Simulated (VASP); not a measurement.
# BiSb (wurtzite type) (P6_3mc) in VASP: a series of runs

The runs below take BiSb (wurtzite type) through single point, relaxation of cell and atoms, with PBE.

Program: VASP 6.6.1. These are calculated values, not measurements. Logs are shortened: lines on timing, memory, paths and dates and some standing lists are left out, and cuts for length are marked.

### Step 1. The cell of the first run

It takes space group P6_3mc (No. 186, hexagonal). Conventional cell: a = 5.359 Å, b = 5.359 Å, c = 6.881 Å, α = 90.00°, β = 90.00°, γ = 120.00°. Bi (site symmetry 3m) has 5 Sb at 2.99 to 3.89 Å within 3.9 Å. Within 3.9 Å of Sb (site symmetry 3m) lie 5 Bi at 2.99 to 3.89 Å.

### Step 2. Single point, PBE

INCAR reads:

```
SYSTEM = BiSb
ALGO     = Normal         ! electronic algorithm
EDIFF    = 1E-6           ! SCF threshold, eV
ENCUT    = 520            ! plane-wave cutoff, eV
GGA      = PE             ! functional
ISIF     = 2              ! what is computed and relaxed
ISMEAR   = -1             ! smearing method
LASPH    = .TRUE.         ! aspherical terms in the spheres
LCHARG   = .FALSE.        ! write CHGCAR
LREAL    = .FALSE.        ! projectors in reciprocal space
LWAVE    = .FALSE.        ! write WAVECAR
NBANDS   = 28             ! bands
NELM     = 100            ! most SCF steps
PREC     = Accurate       ! precision mode
SIGMA    = 0.05           ! smearing width, eV
```

KPOINTS reads:

```
k-points
0
G
  8 8 5
  0 0 0
```

POSCAR reads:

```
BiSb
1.0
    5.3591113348      0.0000000000      0.0000000000
   -2.6795556674      4.6411265576      0.0000000000
    0.0000000000      0.0000000000      6.8805776567
Bi Sb
2 2
Direct
    0.3333333333      0.6666666667     -0.0291290583
    0.6666666667      0.3333333333      0.4708709417
    0.3333333333      0.6666666667      0.4051290583
    0.6666666667      0.3333333333      0.9051290583
```

Potentials or basis: VASP PAW PBE potentials, release 64 (Bi_d, Sb).

Started as:

```sh
$ cat potpaw_PBE.64/Bi_d/POTCAR potpaw_PBE.64/Sb/POTCAR > POTCAR
$ mpirun -np 1 vasp_std > vasp.out
```

OUTCAR:

```text
SYSTEM = BiSb
   EDIFF = 1E-6
   ENCUT = 520
   GGA = PE
   ISIF = 2
   ISMEAR = -1
   LASPH = .TRUE.
   LREAL = .FALSE.
   NELM = 100
   PREC = Accurate

 ion  position               nearest neighbor table
   1  0.333  0.667  0.971-   3 2.99   4 3.13   4 3.13   4 3.13
   2  0.667  0.333  0.471-   4 2.99   3 3.13   3 3.13   3 3.13
   3  0.333  0.667  0.405-   1 2.99   2 3.13   2 3.13   2 3.13
   4  0.667  0.333  0.905-   2 2.99   1 3.13   1 3.13   1 3.13

  LATTYP: Found a hexagonal cell.
 ALAT       =     5.3591113348
 C/A-ratio  =     1.2839027269

  Lattice vectors:

 A1 = (   5.3591113348,   0.0000000000,   0.0000000000)
 A2 = (  -2.6795556674,   4.6411265576,   0.0000000000)
 A3 = (   0.0000000000,   0.0000000000,   6.8805776567)

Analysis of symmetry for initial positions (statically):
=====================================================================
 Subroutine PRICEL returns:
 Original cell was already a primitive cell.

 Routine SETGRP: Setting up the symmetry group for a
 hexagonal supercell.

 Subroutine GETGRP returns: Found 12 space group operations
 (whereof  6 operations were pure point group operations)
 out of a pool of 24 trial point group operations.

The static configuration has the point symmetry C_3v.
 The point group associated with its full space group is C_6v.

Analysis of symmetry for dynamics (positions and initial velocities):
=====================================================================
 Subroutine PRICEL returns:
 Original cell was already a primitive cell.

 Routine SETGRP: Setting up the symmetry group for a
 hexagonal supercell.

 Subroutine GETGRP returns: Found 12 space group operations
 (whereof  6 operations were pure point group operations)
 out of a pool of 24 trial point group operations.

The dynamic configuration has the point symmetry C_3v.
 The point group associated with its full space group is C_6v.

 Subroutine INISYM returns: Found 12 space group operations
 (whereof  6 operations are pure point group operations),
 and found     1 'primitive' translations

----------------------------------------------------------------------------------------

                                     Primitive cell

  volume of cell :     171.1359

  direct lattice vectors                    reciprocal lattice vectors
     5.359111335  0.000000000  0.000000000     0.186598101  0.107732464  0.000000000
    -2.679555667  4.641126558  0.000000000     0.000000000  0.215464928  0.000000000
     0.000000000  0.000000000  6.880577657     0.000000000  0.000000000  0.145336634
[... 89 lines left out ...]
   LREAL  =      F    real-space projection
   EDIFFG = 0.1E-04   stopping-criterion for IOM
   NSW    =      0    number of steps for IOM
   IBRION =     -1    ionic relax: 0-MD 1-quasi-New 2-CG
   NFREE  =      0    steps in history (QN), initial steepest desc. (CG)
   ISIF   =      2    stress and relaxation
   ISYM   =      2    0-nonsym 1-usesym 2-fastsym
   POTIM  = 0.5000    time-step for ionic-motion
   TEBEG  =    0.0;   TEEND  =   0.0 temperature during run
   PSTRESS=    0.0 pullay stress
   NELECT =      40.0000    total number of electrons
   NUPDOWN=      -1.0000    fix difference up-down
   EMIN   =  10.00;   EMAX   =-10.00  energy-range for DOS
   EFERMI =   0.00;   METHOD = LEGACY
   ISMEAR =    -1;   SIGMA  =   0.05  broadening in eV -4-tet -1-fermi 0-gaus
   EFERMI_NEDOS =   21; number of points for ismear=-14 and -15
   IALGO  =     38    algorithm
   IMIX   =      4    mixing-type and parameters
     AMIX     =   0.40;   BMIX     =  1.00
     AMIX_MAG =   1.60;   BMIX_MAG =  1.00
  volume/ion in A,a.u.               =      42.78       288.72
  Fermi-wavevector in a.u.,A,eV,Ry     =   1.008435  1.905665 13.836317  1.016941
  Thomas-Fermi vector in A             =   2.141301
   LORBIT       =      0    0 simple, 1 ext, 2 COOP (PROOUT), +10 PAW based schemes
   GGA     = PE    functional components
   LHFCALC =     F    Hartree Fock is set to
   AEXX    =    0.0000 exact exchange contribution
   IVDW    =     0    specifies the selected vdW correction
   LEPSILON=     F    determine dielectric tensor
   LRPA    =     F    only Hartree local field effects (RPA)
 non-spin polarized calculation
  energy-cutoff  :      520.00
  volume of cell :      171.14
 maximum number of plane-waves:      4633
 NGX is ok and might be reduce to    40
   NGX = 19   NGY = 19   NGZ = 25

 number of electron      40.0000006 magnetization

 Free energy of the ion-electron system (eV)
  ---------------------------------------------------
  ext. energy  EPLUGINS =         0.00000000
  ---------------------------------------------------
  free energy    TOTEN  =       -15.65730309 eV

  energy without entropy =      -15.64922490  energy(sigma->0) =      -15.65326400

 E-fermi :   4.5381     XC(G=0):  -8.1002

 val. band max:        4.5297397915   @ k =   0.0000   0.0000   0.0000
 cond. band min:       4.5564223623   @ k =   0.1250   0.0000   0.0000
 fundamental gap:      0.0266825708
 Fermi energy:         4.5380965377

 k-point     1 :       0.0000    0.0000    0.0000
  band No.  band energies     occupation
      1     -18.7102      2.00000
      2     -18.7020      2.00000
      3     -18.7005      2.00000
      4     -18.7005      2.00000
      5     -18.6999      2.00000
      6     -18.6999      2.00000
[... 733 lines left out ...]
     27       9.6047      0.00000
     28      10.0522      0.00000

 [... further k-points ...]

------------------------ aborting loop because EDIFF is reached ----------------------------------------

  FORCE on cell =-STRESS in cart. coord.  units (eV):
  Direction    XX          YY          ZZ          XY          YZ          ZX
  --------------------------------------------------------------------------------------
  -------------------------------------------------------------------------------------
  Total       -0.0634909     -0.0634909     -0.0065769      0.0000000      0.0000000      0.0000000
  in kB       -0.5944029     -0.5944029     -0.0615729      0.0000000      0.0000000      0.0000000
  external PRESSURE =      -0.4167929 kB  Pullay stress =       0.0000000 kB

 VOLUME and BASIS-vectors are now :
 -----------------------------------------------------------------------------
  energy-cutoff  :      520.00
  volume of cell :      171.14
      direct lattice vectors                 reciprocal lattice vectors
     5.359111335  0.000000000  0.000000000     0.186598101  0.107732464  0.000000000
    -2.679555667  4.641126558  0.000000000     0.000000000  0.215464928  0.000000000
     0.000000000  0.000000000  6.880577657     0.000000000  0.000000000  0.145336634

 POSITION                                       TOTAL-FORCE (eV/Angst)
 -----------------------------------------------------------------------------------
     -0.00000      3.09408      6.68015        -0.000000     -0.000000     -0.002796
      2.67956      1.54704      3.23986         0.000000     -0.000000     -0.002796
     -0.00000      3.09408      2.78752        -0.000000      0.000000      0.002796
      2.67956      1.54704      6.22781         0.000000     -0.000000      0.002796
 -----------------------------------------------------------------------------------
    total drift:                               -0.000000      0.000000      0.000720

  FREE ENERGIE OF THE ION-ELECTRON SYSTEM (eV)
  ---------------------------------------------------
  free  energy   TOTEN  =       -15.6573030907 eV

  energy  without entropy=      -15.6492249011  energy(sigma->0) =      -15.65326400
```

OSZICAR:

```text
N       E                     dE             d eps       ncg     rms          rms(c)
DAV:   1     0.364603903012E+03    0.36460E+03   -0.18665E+04  1720   0.135E+03
DAV:   2     0.196412897908E+02   -0.34496E+03   -0.33859E+03  1808   0.351E+02
DAV:   3    -0.144828386681E+02   -0.34124E+02   -0.33551E+02  2112   0.131E+02
DAV:   4    -0.156892756125E+02   -0.12064E+01   -0.12043E+01  1912   0.272E+01
DAV:   5    -0.157461494432E+02   -0.56874E-01   -0.56870E-01  2340   0.554E+00    0.282E+00
DAV:   6    -0.156638598602E+02    0.82290E-01   -0.26963E-01  1964   0.222E+00    0.155E+00
DAV:   7    -0.156567940365E+02    0.70658E-02   -0.50363E-02  2048   0.995E-01    0.801E-01
DAV:   8    -0.156566675556E+02    0.12648E-03   -0.12785E-02  2036   0.566E-01    0.967E-02
DAV:   9    -0.156567993223E+02   -0.13177E-03   -0.12257E-03  1820   0.182E-01    0.508E-02
DAV:  10    -0.156572727372E+02   -0.47341E-03   -0.67875E-04  1872   0.907E-02    0.186E-02
DAV:  11    -0.156572855885E+02   -0.12851E-04   -0.40373E-05  1984   0.340E-02    0.111E-02
DAV:  12    -0.156573025995E+02   -0.17011E-04   -0.29724E-05  1500   0.181E-02    0.162E-03
DAV:  13    -0.156573030907E+02   -0.49116E-06   -0.74741E-07  1520   0.635E-03
   1 F= -.15657303E+02 E0= -.15653264E+02  d E =-.807819E-02
```

Wall time 52 s (1 thread of Intel Xeon 6975P-C (Granite Rapids), shared host); peak memory 0.35 GiB.

Results:

* Free energy: -15.6573 eV
* Pressure: 0.0 GPa
* Band gap on the k mesh: zero (bands 20 and 21 overlap by 0.08 eV)

Forces on the atoms (eV/Å):
```
Bi   0.000  0.000 -0.003
Bi   0.000  0.000 -0.003
Sb   0.000  0.000  0.003
Sb   0.000  0.000  0.003
```

Levels at points of the mesh, in eV from the Fermi level:
```csv
k point,band 16,band 17,band 18,band 19,band 20,band 21,band 22,band 23,band 24,band 25
"(0.00, 0.00, 0.00)",-3.29,-3.29,-1.83,-1.83,-1.74,-0.01,-0.01,1.85,1.85,2.10
"(0.50, 0.00, 0.00)",-3.97,-3.15,-2.49,-2.23,-0.94,1.46,1.81,2.88,2.97,3.83
```

Caveat: spin-orbit coupling is left out, which moves the levels of the heavy elements.

### Step 3. Relaxation of cell and atoms, PBE

This run uses another cell than the first one, of 33.37 Å³/atom.

INCAR reads:

```
SYSTEM = BiSb
PREC     = Accurate       ! precision mode
ENCUT    = 600            ! plane-wave cutoff, eV
EDIFF    = 1E-7           ! SCF threshold, eV
ISMEAR   = -1             ! smearing method
SIGMA    = 0.05           ! smearing width, eV
LREAL    = .False.        ! projectors in reciprocal space
LASPH    = .True.         ! aspherical terms in the spheres
NELM     = 100            ! most SCF steps
ALGO     = Normal         ! electronic algorithm
ISIF     = 3              ! what is computed and relaxed
LWAVE    = .False.        ! write WAVECAR
LCHARG   = .False.        ! write CHGCAR
GGA      = PE             ! functional
IBRION   = 2              ! ionic algorithm
NSW      = 100            ! ionic steps
EDIFFG   = -0.005         ! ionic threshold
```

KPOINTS reads:

```
regular mesh
0
Gamma
  8 8 5
  0 0 0
```

POSCAR reads:

```
BiSb
1.0
    4.5558582445      0.0000000000      0.0000000000
   -2.2779291223      3.9454889758      0.0000000000
    0.0000000000      0.0000000000      7.4260489385
Bi Sb
2 2
Direct
    0.3333333333      0.6666666667      0.0000000000
    0.6666666667      0.3333333333      0.5000000000
    0.3333333333      0.6666666667      0.3760000000
    0.6666666667      0.3333333333      0.8760000000
```

Potentials or basis: VASP PAW PBE potentials, release 64 (Bi_d, Sb).

Started as:

```sh
$ cat potpaw_PBE.64/Bi_d/POTCAR potpaw_PBE.64/Sb/POTCAR > POTCAR
$ mpirun -np 1 vasp_std > vasp.out
```

Wall time 13 min (1 thread of Intel Xeon 6975P-C (Granite Rapids), shared host); peak memory 0.35 GiB.

It converged, with:

| Item | Value |
| --- | --- |
| Free energy | -15.6510 eV |
| Relaxed volume | 42.81 Å³/atom |
| Relaxed cell | a = 5.356 Å, b = 5.356 Å, c = 6.893 Å, α = 90.00°, β = 90.00°, γ = 120.00° |
| Space group after relaxing (to 0.1 Å) | P6_3mc (No. 186) |
| Energy gained by relaxing | 576.7 meV/atom |
| Ionic steps | 24 |
| Pressure after relaxing | 0.0 GPa |
| Largest force after relaxing | 0.005 eV/Å |
| Band gap on the k mesh | zero (bands 20 and 21 overlap by 0.08 eV) |

Forces on the atoms (eV/Å):
```
Bi   0.000  0.000 -0.005
Bi   0.000  0.000 -0.005
Sb   0.000  0.000  0.005
Sb   0.000  0.000  0.005
```

The path:
```
step  energy change (eV)  largest force (eV/Å)  pressure (GPa)  volume (Å³)
   1              0.0000                0.1901           18.65       133.48
   2             -1.4667                0.0246           -4.28       223.43
   3             -2.1453                0.0065           -0.03       181.28
   4             -2.1448                0.0075            0.16       180.23
   5             -2.1494                0.0688            0.18       180.19
   6             -2.1523                0.1975            0.23       180.11
   7             -2.1561                0.1960            0.11       180.78
   8             -2.1648                0.1929           -0.25       182.77
   9             -2.1689                0.1813           -0.95       186.71
  10             -2.1696                0.1872           -0.72       185.39
  11             -2.1721                0.1834           -0.73       185.39
  12             -2.1797                0.1731           -0.77       185.36
  13             -2.1945                0.1555           -0.86       185.27
  14             -2.2204                0.1353           -1.08       184.96
  15             -2.2328                0.1475           -1.55       183.74
  16             -2.2351                0.1494           -1.30       184.44
  17             -2.2603                0.1514           -1.01       181.48
  18             -2.2969                0.1978           -0.02       172.84
  19             -2.2971                0.2071            0.14       171.60
  20             -2.3052                0.0829            0.11       171.08
  21             -2.3066                0.0092            0.10       170.75
  22             -2.3066                0.0130            0.10       170.77
  23             -2.3068                0.0070            0.02       171.12
  24             -2.3068                0.0048            0.00       171.24
```

Final structure:
```
Bi Sb
1.0
     5.35587    0.00000    0.00000
    -2.67793    4.63832    0.00000
     0.00000    0.00000    6.89327
Bi Sb
2 2
Direct
  0.33333 0.66667 0.97129
  0.66667 0.33333 0.47129
  0.33333 0.66667 0.40471
  0.66667 0.33333 0.90471
```

Levels at points of the mesh, in eV from the Fermi level:
```tsv
k point	band 16	band 17	band 18	band 19	band 20	band 21	band 22	band 23	band 24
(0.00, 0.00, 0.00)	-3.29	-3.29	-1.84	-1.84	-1.74	-0.01	-0.01	1.84	2.07
(0.50, 0.00, 0.00)	-3.97	-3.15	-2.49	-2.22	-0.95	1.47	1.80	2.87	2.94
```

Caveat: the volume moved by over 15 % at a fixed basis, so the end points are rough; spin-orbit coupling is left out, which moves the levels of the heavy elements.

The gap in the log of VASP goes by the Fermi energy; the results here count the filled bands.